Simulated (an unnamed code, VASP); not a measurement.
# AsN (honeycomb AsN bilayer, AB) in two plane-wave programs, part 2 of 2

Wanted: the spread between two codes on one cell, functional and k mesh. The cell is taken from a series of runs on this material, whose earlier steps may have relaxed, scaled, displaced or heated it; both programs get it as it stands.

VASP 6.6.1 and the unnamed code.

So far: Starting point; the unnamed code: single point, LDA; VASP: single point, LDA; Differences.

**5. VASP: single point, PBE, spin-orbit coupling**

Level of this step: PBE, spin-orbit coupling; plane waves and PAW (N, As) (VASP).

A single point takes one fixed geometry, so differences don't come from the geometry; what else differs is listed under the comparison.

INCAR reads:

```
SYSTEM = AsN
PREC = Accurate
ENCUT = 520
EDIFF = 1E-06
NELM = 200
ISMEAR = -1
SIGMA = 0.05
LREAL = .FALSE.
ALGO = Normal
GGA = PE
LNONCOLLINEAR = .TRUE.
MAGMOM = 0 0 0 0 0 0 0 0 0 0 0 0
NBANDS = 32
GGA_COMPAT = .FALSE.
LASPH = .TRUE.
LSORBIT = .TRUE.
LORBIT = 11
LWAVE = .FALSE.
LCHARG = .FALSE.
ISIF = 2
LDIPOL = .TRUE.
IDIPOL = 3
DIPOL = 0.5 0.5 0.5
LVHAR = .TRUE.
EFERMI = MIDGAP
NELMDL = -8
KPAR = 2
```

POSCAR reads:

```
AsN
1.0
    2.9123855612      0.0000000000      0.0000000000
   -1.4561927806      2.5221998816      0.0000000000
    0.0000000000      0.0000000000     23.0837117320
N As
2 2
Direct
    0.6666666667      0.3333333333      0.3898853055
    0.0000000000      1.0000000000      0.5695846636
    0.3333333334      0.6666666666      0.4301329073
    0.6666666667      0.3333333333      0.6101146945
```

KPOINTS reads:

```
Automatic mesh
0
Gamma
12 12 1
0 0 0
```

Potentials, in the order of the species: N and As (PBE family, release 64).

Started as:

```sh
> mpirun -np 2 vasp_ncl
```

Numbers of over 12 decimals in the logs are rounded to 6 here.

The log of the run:

```text
[banner, memory and clock lines left out]
running    2 mpi-ranks, on    1 nodes
[...]
LDA part: xc-table for (Slater+PW92), standard interpolation
 POSCAR, INCAR and KPOINTS ok, starting setup
[...]
entering main loop
       N       E                     dE             d eps       ncg     rms          rms(c)
DAV:   1     0.158895424345E+03    0.15890E+03   -0.73483E+03  2016   0.956E+02
DAV:   2    -0.136919536028E+01   -0.16026E+03   -0.15039E+03  2960   0.210E+02
DAV:   3    -0.257911430883E+02   -0.24422E+02   -0.23989E+02  2544   0.888E+01
DAV:   4    -0.267456764522E+02   -0.95453E+00   -0.94616E+00  2632   0.208E+01
[...]
DAV:  24    -0.234107338766E+02   -0.21006E-05   -0.44500E-08  1648   0.729E-04    0.214E-04
DAV:  25    -0.234107359769E+02   -0.21003E-05   -0.14489E-07  1840   0.813E-04    0.161E-04
DAV:  26    -0.234107362809E+02   -0.30400E-06   -0.14305E-08  1640   0.430E-04
   1 F= -.23410736E+02 E0= -.23409960E+02  d E =-.155307E-02  mag=     0.0000    -0.0000    -0.0000
```

From OUTCAR (step 5):

```text
  Total        3.4303128      3.4303128      1.8547463      0.0000000      0.0000000     -0.0000000
  in kB       32.4123333     32.4123333     17.5251231      0.0000000      0.0000000     -0.0000000
  external PRESSURE =      27.4499299 kB  Pullay stress =       0.0000000 kB

 POSITION                                       TOTAL-FORCE (eV/Angst)
 -----------------------------------------------------------------------------------
      1.45619      0.84073      9.00000         0.000000      0.000000     -0.752262
      0.00000      0.00000     13.14813        -0.000000     -0.000000     -0.628426
      0.00000      1.68147      9.92906        -0.000000     -0.000000      0.609584
      1.45619      0.84073     14.08371        -0.000000     -0.000000      0.771104
 -----------------------------------------------------------------------------------
    total drift:                               -0.000000      0.000000      0.000140

  FREE ENERGIE OF THE ION-ELECTRON SYSTEM (eV)
  ---------------------------------------------------
  free  energy   TOTEN  =       -23.4107362809 eV

  energy  without entropy=      -23.4091832158  energy(sigma->0) =      -23.40995975

 magnetization (x)
# of ion       s       p       d       tot
------------------------------------------
    1        0.000   0.000   0.000   0.000
    2        0.000   0.000   0.000   0.000
    3        0.000   0.000   0.000   0.000
    4        0.000  -0.000   0.000   0.000
--------------------------------------------------
tot          0.000  -0.000   0.000   0.000

 magnetization (y)
# of ion       s       p       d       tot
------------------------------------------
    1        0.000   0.000   0.000   0.000
    2        0.000   0.000   0.000   0.000
    3        0.000   0.000   0.000   0.000
    4        0.000   0.000   0.000   0.000
--------------------------------------------------
tot          0.000   0.000   0.000   0.000

 magnetization (z)
# of ion       s       p       d       tot
------------------------------------------
    1        0.000   0.000   0.000   0.000
    2        0.000   0.000   0.000   0.000
    3       -0.000   0.000  -0.000   0.000
    4        0.000   0.000   0.000   0.000
--------------------------------------------------
tot          0.000   0.000  -0.000   0.000

[... 1 part as in an earlier step ...]

[... 2 further parts left out ...]
[key lines of the parts left out:]
E-fermi :  -1.9418
```

**6. The unnamed code: single point, PBE, spin-orbit coupling**

The same cell, functional, mesh and smearing now go to the unnamed code, which takes its cutoff from its data sets.

The cell is taken from a series of runs on this material, whose earlier steps may have relaxed, scaled, displaced or heated it; both programs get it as it stands.

input.yaml reads:

```yaml
crystal:
  lattice:
    - [2.9123855612, 0.0, 0.0]
    - [-1.4561927806, 2.5221998816, 0.0]
    - [0.0, 0.0, 23.083711732]
  atoms:
    - { symbol: "N", position: [0.6666666667, 0.3333333333, 0.3898853055] }
    - { symbol: As, position: [0.3333333333, 0.6666666667, 0.4301329073] }
    - { symbol: "N", position: [0.0, 0.0, 0.5695846636] }
    - { symbol: As, position: [0.6666666667, 0.3333333333, 0.6101146945] }
kpoints:
  mp_grid: { grid: [12, 12, 1] }
  band_path:
    path: [[0, 0, 0], [0.5, 0, 0], [0.33333333, 0.33333333, 0], [0, 0, 0]]
    npoints: 16
hamiltonian:
  xc: pbe
  pseudopotentials: { kind: paw_fr }
magnetization:
  noncollinear: true
  spin_orbit: true
scf:
  occupations: { method: fermi_dirac, width: 0.05 }
  convergence: { dr2_threshold: 1.0e-09 }
efield:
  axis: 3
  dipole_correction: true
  ramp_position: 0.97
  ramp_width: 0.06
  amplitude: 0
output:
  write_potential: true
  write_density: true
  volumetric_format: npy
```

Started as:

```sh
> dft run input.yaml --threads 2 --pin off --max-ram 3072MiB --backend cpu --events-out ev --progress --plain --runs-dir out
```

The log of the run:

```text
[...]
non-collinear run that drives no moment, with spin-orbit: no starting moment large enough to seed its density (crystal.atoms[].spin), no starting occupations that ask for one, no magnetisation constraint and no magnetic field, so the semilocal B_xc is pinned to zero
Crystal: 4 atoms, lattice volume = 169.564 Å³
[...]
k-point 1: bands = [... 36 lower, -2.4981, -2.4954, -0.7829, -0.7739, 1.2940, 1.3087, 3.1116, 3.1276, ... 4 higher]
  k-point 2: bands = [... 36 lower, -2.5283, -2.5275, -0.6336, -0.6303, 1.8572, 1.8689, 3.1405, 3.1830, ... 4 higher]
  k-point 18: bands = [... 36 lower, -3.1624, -3.1134, -1.9776, -1.9742, 0.5458, 0.5984, 2.0404, 2.0826, ... 4 higher]
[key lines of the parts left out:]
SCF converged after 15 iterations
Magnetization: |M| = 0.0000 μB,  M = (+0.0000, +0.0000, +0.0000) μB
Free energy (F): -10477.864944 eV
Fermi energy:    -0.340054 eV
Dipole field:    D = 0.138703 V/Å  (p = 0.129975 e·Å, saw-weighted, corrected)
Work function:   Φ+ = 3.9698 eV   Φ− = 7.1716 eV
```

Elapsed: 2.5 min, on 2 threads of Arm Neoverse N1, shared host.

**7. Differences**

What differs besides the data sets and the points named for the pairs above, as far as they apply: spin-orbit coupling enters by fully relativistic files in the unnamed code and inside the spheres in VASP; the data sets hold 40 valence electrons in the unnamed code (on its fully relativistic PAW (standard-fr) files) and 20 in VASP. Total energies have different zeros and are not compared.

The two programs side by side:

```tsv
quantity	unnamed code	VASP	difference
gap on the k mesh (eV)	0.381	0.374	+0.007
```

A gap on the mesh is an upper bound, since the band edges may lie between its points. Where the cell holds vacuum, a pressure given here is an average over it and none of the material.

**8. Outcome**

* difference in gap on the k mesh (single point, LDA): 0.0035 eV
* difference in gap on the k mesh (single point, PBE, spin-orbit coupling): 0.0066 eV

**Reading.** The difference in gap on the k mesh is 0.0066 eV (single point, PBE, spin-orbit coupling), within the 0.08 eV picked in this series as the mark of a large difference. The data sets hold unlike numbers of valence electrons (40 in the unnamed code and 20 in VASP), so part of the differences may come from the potentials. How closely two codes agree says nothing of how well the functional describes the real material.

[Lines on the potential files, build, host, timing and source positions are cut from VASP's logs without a mark.]

[Logs are printed without paths, hosts, clocks, repeated set-up lines and the standing remarks that a program may print on its own settings, such as how far it seeks lower states.]

[Hosts, paths, dates, database ids (printed as entryN), source tags and the programs' standing remarks are cut or masked in the printed files.]

[VASP runs that did not converge can be left out without a line of their own.]
